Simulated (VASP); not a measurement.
# Si11Pd10Au3 in VASP: notebook, part 2 of 2

VASP 6.6.1.

### 4 Single point, PBE

The input, INCAR:

```
ALGO = Normal
EDIFF = 1E-6
ENCUT = 400
GGA = PE
GGA_COMPAT = False
ISIF = 2
ISMEAR = -1
ISYM = -1
LASPH = True
LCHARG = False
LREAL = Auto
LWAVE = False
NBANDS = 106
NELM = 120
PREC = Accurate
SIGMA = 0.2128
```

The input, KPOINTS:

```
explicit points
1
Reciprocal
  0.25000000   0.25000000   0.25000000 1
```

The input, POSCAR:

```
Si11Pd10Au3
1.0
    7.2361990000      0.0002630000     -0.0874420000
    0.0002630000      7.0758330000      0.0664260000
   -0.0874420000      0.0664260000      7.5219920000
Si Pd Au
11 10 3
Direct
    0.2325214596      0.9681533660      0.6612517783
    0.2798094782      0.7547830858     -0.0664146041
    0.8497587805      0.0941561804      0.6069326036
    0.6701939284      0.3738884054      0.6762536023
    0.2830205806      0.4707209726      0.3869655504
    0.7656521456      0.9498334215      0.9086948670
    0.9217180826      0.7648944041      0.6350453440
    0.0927299461      0.3735437028      0.6581572379
    0.9973054602      0.7489925852      0.0280501232
    0.8783901225      0.4469589044      0.8927892368
    0.6394917915      0.6689832259      0.8577549087
    0.4013085989      0.5424496335      0.7264992395
    0.8114553053      0.8975876090      0.2720104090
    0.0765436450      0.0968775767      0.9720789306
    0.0673673315      0.1968850818      0.3886027060
    0.7285711012      0.2752678384      0.0671744629
    0.5725914431      0.2415469496      0.3965846472
    0.5009165545      0.1370838683      0.7741351244
    0.5988130802      0.8152520711      0.5325475591
    0.1757716580      0.7941880214      0.3632758572
    0.9124400399      0.5373166277      0.4248532553
    0.4412745574      0.9743125422      0.1279334311
    0.6138321070      0.5882176328      0.1951920133
    0.3519516808      0.3285963981      0.0436154432
```

Potentials or basis: VASP PAW PBE potentials, release 64 (Si, Pd, Au).

Run with:

```console
$ cat potpaw_PBE.64/Si/POTCAR potpaw_PBE.64/Pd/POTCAR potpaw_PBE.64/Au/POTCAR > POTCAR
$ mpirun -np 1 vasp_std > vasp.out
```

OUTCAR:

```text
EDIFF = 1E-6
   ENCUT = 400
   GGA = PE
   ISIF = 2
   ISMEAR = -1
   ISYM = -1
   LASPH = True
   LREAL = Auto
   NELM = 120
   PREC = Accurate

 ion  position               nearest neighbor table
   1  0.233  0.968  0.661-  18 2.43   2 2.54  20 2.60   7 2.67  14 2.79  15 2.83   3 2.93   8 3.04
                            19 3.05  12 3.27
   2  0.280  0.755  0.934-   9 2.18  12 2.37  22 2.43   1 2.54  11 2.75  14 2.86  24 3.15  23 3.29

[... 309 lines left out ...]
  Total       18.7917300     19.8293470      0.6081147      6.3585608     -2.7941413     -4.3054078
  in kB       78.1903988     82.5078135      2.5303010     26.4572984    -11.6261263    -17.9143460
  external PRESSURE =      54.4095045 kB  Pullay stress =       0.0000000 kB

 VOLUME and BASIS-vectors are now :
 -----------------------------------------------------------------------------
  energy-cutoff  :      400.00
  volume of cell :      385.06
      direct lattice vectors                 reciprocal lattice vectors
     7.236199000  0.000263000 -0.087442000     0.138213517 -0.000020222  0.001606889
     0.000263000  7.075833000  0.066426000    -0.000020222  0.141337837 -0.001248376
    -0.087442000  0.066426000  7.521992000     0.001606889 -0.001248376  0.132973212

 POSITION                                       TOTAL-FORCE (eV/Angst)
 -----------------------------------------------------------------------------------
      1.62500      6.89448      5.01791        -0.445378     -0.032913     -0.844853
      1.94332      5.40281      7.04809         1.414037      0.546180      0.009661
      6.09598      0.70677      4.49729        -0.318679     -0.061953     -0.670908
      4.79062      2.69067      5.05301         1.050829      0.728436     -1.713283
      2.01428      3.35652      2.91727         0.114613     -0.000279     -0.308519
      5.46120      6.78143      6.83134        -0.264650      2.473100      0.840247
[... 16 lines left out ...]
      4.42490      4.17526      1.45363        -1.268591      0.808477      0.469038
      2.54306      2.32808      0.31913        -0.458796      1.642854      1.031925
 -----------------------------------------------------------------------------------
    total drift:                                0.000710      0.001359     -0.002004

  FREE ENERGIE OF THE ION-ELECTRON SYSTEM (eV)
  ---------------------------------------------------
  free  energy   TOTEN  =      -121.6001009558 eV

  energy  without entropy=     -120.1444183102  energy(sigma->0) =     -120.87225963
```

stdout:

```text
POSCAR found type information on POSCAR SiPdAu
 POSCAR found :  3 types and      24 ions
 scaLAPACK will be used
 LDA part: xc-table for (Slater+PW92), standard interpolation
 POSCAR, INCAR and KPOINTS ok, starting setup
 FFT: planning ... GRIDC
 FFT: planning ... GRID_SOFT
 FFT: planning ... GRID
 WAVECAR not read
 entering main loop
```

Run time: 53 s. Hardware: 1 thread of Intel Xeon Platinum 8559C (Emerald Rapids), shared host; peak memory 0.33 GiB.

Results:

```yaml
Free_energy: -121.6001 eV
Pressure: 5.4 GPa
Largest_force: 3.934 eV/Å
Band_gap_on_the_k_mesh: zero (an odd number of electrons rules out a gap without spin polarisation)
```

Forces in eV/Å, atoms in the order of the input:
```
Si  -0.445 -0.033 -0.845
Si   1.414  0.546  0.010
Si  -0.319 -0.062 -0.671
Si   1.051  0.728 -1.713
Si   0.115  0.000 -0.309
Si  -0.265  2.473  0.840
Si   0.843  0.278 -0.031
Si   0.334 -0.030  0.542
Si  -1.365 -0.886  1.625
Si   3.616  1.430 -0.593
Si   0.671  0.765  0.829
Pd  -2.834 -0.820 -1.721
Pd   1.036  1.136 -0.932
Pd  -0.564 -0.379 -0.585
Pd   0.391 -1.091 -0.578
Pd  -0.376 -3.471  1.612
Pd  -0.167  0.082  0.503
Pd  -0.960 -1.783 -0.136
Pd  -1.103 -0.083  0.539
Pd   0.963  0.459  0.002
Pd  -0.771 -0.677 -0.610
Au   0.462 -1.036  0.720
Au  -1.269  0.808  0.469
Au  -0.459  1.643  1.032
```

Caveat: the atoms stand as in a frame of molecular dynamics; spin-orbit coupling is left out, which moves the levels of the heavy elements.

### 5 Single point, PBE

The input, INCAR:

```
ALGO = Normal
EDIFF = 1E-6
ENCUT = 400
GGA = PE
GGA_COMPAT = F
ISIF = 2
ISMEAR = -1
ISYM = -1
LASPH = T
LCHARG = F
LREAL = Auto
LWAVE = F
NBANDS = 106
NELM = 120
PREC = Accurate
SIGMA = 0.1534
```

KPOINTS is that of step 4.

The input, POSCAR:

```
Si11Pd10Au3
1.0
    7.2361990000      0.0002630000     -0.0874420000
    0.0002630000      7.0758330000      0.0664260000
   -0.0874420000      0.0664260000      7.5219920000
Si Pd Au
11 10 3
Direct
    0.2719889976      0.9654418426      0.6532264089
    0.2599825966      0.7409813559      0.9420150900
    0.7610018752      0.1027137363      0.6084607194
    0.7076526313      0.4366038370      0.6530281759
    0.3524574380      0.5065310492      0.3107245729
    0.7628024765      1.0106631270      0.9267436957
    0.9835780045      0.7825266923      0.6034854743
    0.0887616084      0.3650672514      0.6083423826
    0.9602614149      0.7414697932      0.0597961692
    0.9532193343      0.4521308696      0.8836566377
    0.6838822239      0.7114384795      0.8446281274
    0.3660731412      0.5229385498      0.6712864693
    0.8182416115      0.9086784719      0.2727649547
    0.0668005096      0.0877084027      0.9606693349
    0.0253924813      0.1595490646      0.3910936309
    0.7332660970      0.2929231157      0.0651567488
    0.6006026461      0.2670581441      0.3893838617
    0.4771588014      0.1755293868      0.7779465871
    0.5913471414      0.8282268556      0.5186456965
    0.2245909331      0.8051629786      0.3923336962
    0.8874758387      0.5225080492      0.4215502413
    0.4358402892      0.9665965178      0.1315875643
    0.6500407757      0.6008876377      0.1762933679
    0.3037542183      0.3271470017      0.0509824804
```

Run with:

```console
$ cat potpaw_PBE.64/Si/POTCAR potpaw_PBE.64/Pd/POTCAR potpaw_PBE.64/Au/POTCAR > POTCAR
$ mpirun -np 1 vasp_std > vasp.out
```

It took 45 s on 1 thread of Intel Xeon Platinum 8559C (Emerald Rapids), shared host; peak memory 0.33 GiB.

The run converged. Its results:

* Free energy: -121.0144 eV
* Pressure: 6.9 GPa
* Largest force: 3.476 eV/Å
* Band gap on the k mesh: zero (an odd number of electrons rules out a gap without spin polarisation)

Forces in eV/Å, atoms in the order of the input:
```
Si  -0.235  0.164  0.271
Si   0.576 -0.266 -0.025
Si   1.324 -1.306  0.161
Si  -1.019  0.207  0.997
Si  -0.635  0.047  1.027
Si  -1.005  0.019  0.127
Si  -0.938  0.089  0.138
Si   0.843  0.015  0.940
Si   0.806 -0.342 -0.596
Si  -0.155 -0.213  0.401
Si  -0.539 -0.621 -0.671
Pd   0.660  1.320 -0.100
Pd   0.168  0.820 -0.485
Pd  -0.075 -1.394 -0.588
Pd   0.964  0.386  0.106
Pd   0.938 -2.267 -0.776
Pd  -1.268 -0.164 -0.195
Pd   0.272 -0.457 -0.067
Pd  -0.701 -0.178  1.178
Pd  -0.331 -0.614 -0.995
Pd   1.445  0.977 -0.882
Au   0.697 -0.113 -0.034
Au  -2.745  2.058 -0.559
Au   0.952  1.833  0.626
```

Stress tensor (GPa, compression positive):
```
5.64 2.32 0.86
2.32 9.86 2.28
0.86 2.28 5.32
```

Levels at points of the mesh, in eV from the Fermi level:
```
           k point  band 85  band 86  band 87  band 88  band 89  band 90  band 91  band 92
(0.25, 0.25, 0.25)    -0.80    -0.66    -0.49    -0.19     0.06     0.18     0.34     0.48
```

Caveat: the atoms stand as in a frame of molecular dynamics; spin-orbit coupling is left out, which moves the levels of the heavy elements.

### 6 The runs side by side

| cell | smearing | gap on the mesh (eV) | pressure (GPa) | largest force (eV/Å) |
| --- | --- | --- | --- | --- |
| as given, atomic positions A | fermi-dirac 0.2128 eV | none | 6.2 | 3.04 |
| as given, atomic positions B | fermi-dirac 0.2128 eV | none | 3.5 | 3.18 |
| as given, atomic positions C | fermi-dirac 0.2128 eV | none | 5.4 | 3.93 |
| as given, atomic positions D | fermi-dirac 0.1534 eV | none | 6.9 | 3.48 |

Alike in all rows: task single point; level PBE; potentials or basis VASP PAW PBE potentials, release 64 (Si, Pd, Au); no spin polarisation; k mesh 1 × 1 × 1, shifted; cutoff (eV) 400.

Caveats: the atoms stand as in a frame of molecular dynamics; spin-orbit coupling is left out, which moves the levels of the heavy elements.

Total energies depend on the potentials used, so only differences within one code and one set of settings carry meaning.
